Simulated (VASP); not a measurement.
Calculation: PBEsol GGA, VASP's PBE PAW potentials (set 64) (plane waves; VASP 6.6.1).

A VASP calculation is set up with these files.

**KPOINTS**
```
Automatic mesh
0
Gamma
7 7 7
0 0 0
```

### INCAR
```
SYSTEM = SnS
PREC = Accurate
ENCUT = 400
EDIFF = 1E-6
NELM = 100
ALGO = Normal
LREAL = .FALSE.
LASPH = .TRUE.
ISMEAR = 0
SIGMA = 0.05
GGA = PS
LMAXMIX = 4
LWAVE = .FALSE.
LCHARG = .FALSE.
IBRION = 2
ISIF = 3
NSW = 60
EDIFFG = -0.01
```

POSCAR:
```
SnS
1.0
  0.0000000000   2.8711861476   2.8711861476
  2.8711861476   0.0000000000   2.8711861476
  2.8711861476   2.8711861476   0.0000000000
Sn S
1 1
Direct
  0.5000000000   0.5000000000   0.5000000000
  0.0000000000   0.0000000000   0.0000000000
```

POTCAR, in this order: Sn_d S (PBE.64 set). Program: vasp_std.

The resulting files:

**OSZICAR**
```
       N       E                     dE             d eps       ncg     rms          rms(c)
DAV:   1     0.116024750677E+03    0.11602E+03   -0.91166E+03   566   0.157E+03
DAV:   2     0.864638609587E+00   -0.11516E+03   -0.11292E+03   608   0.367E+02
DAV:   3    -0.954327287026E+01   -0.10408E+02   -0.10375E+02   728   0.970E+01
DAV:   4    -0.977069014994E+01   -0.22742E+00   -0.22735E+00   632   0.165E+01
DAV:   5    -0.977706710519E+01   -0.63770E-02   -0.63768E-02   754   0.268E+00    0.616E+00
DAV:   6    -0.952388049694E+01    0.25319E+00   -0.73431E-01   796   0.632E+00    0.399E+00
DAV:   7    -0.952096340081E+01    0.29171E-02   -0.82487E-02   626   0.166E+00    0.175E+00
DAV:   8    -0.952030205744E+01    0.66134E-03   -0.75632E-03   626   0.876E-01    0.125E-01
DAV:   9    -0.952026172499E+01    0.40332E-04   -0.96131E-04   816   0.255E-01    0.728E-02
DAV:  10    -0.952029890462E+01   -0.37180E-04   -0.10472E-04   608   0.739E-02    0.152E-02
DAV:  11    -0.952030077983E+01   -0.18752E-05   -0.80470E-06   698   0.296E-02    0.595E-03
DAV:  12    -0.952030080504E+01   -0.25208E-07   -0.40938E-07   370   0.945E-03
   1 F= -.95203008E+01 E0= -.95203008E+01  d E =-.952030E+01
```

### OUTCAR
```
------------------------ aborting loop because EDIFF is reached ----------------------------------------
  FORCE on cell =-STRESS in cart. coord.  units (eV):
  Direction    XX          YY          ZZ          XY          YZ          ZX
  --------------------------------------------------------------------------------------
  Total       -0.0093021     -0.0093021     -0.0093021     -0.0000000     -0.0000000     -0.0000000
  in kB       -0.3148306     -0.3148306     -0.3148306     -0.0000000     -0.0000000     -0.0000000
  external PRESSURE =      -0.3148306 kB  Pullay stress =       0.0000000 kB
  volume of cell :       47.34
      direct lattice vectors                 reciprocal lattice vectors
     0.000000000  2.871186148  2.871186148    -0.174144056  0.174144056  0.174144056
     2.871186148  0.000000000  2.871186148     0.174144056 -0.174144056  0.174144056
     2.871186148  2.871186148  0.000000000     0.174144056  0.174144056 -0.174144056
  FREE ENERGIE OF THE ION-ELECTRON SYSTEM (eV)
  ---------------------------------------------------
  free  energy   TOTEN  =        -9.5203008050 eV

  energy  without entropy=       -9.5203008050  energy(sigma->0) =       -9.52030081

 reached required accuracy - stopping structural energy minimisation
```
(Selected blocks of OUTCAR.)

The structure comes from a computed database's SnS entry (Fm-3m); how it stands against other phases isn't given here. It was relaxed first. The start is the result of an earlier pass.
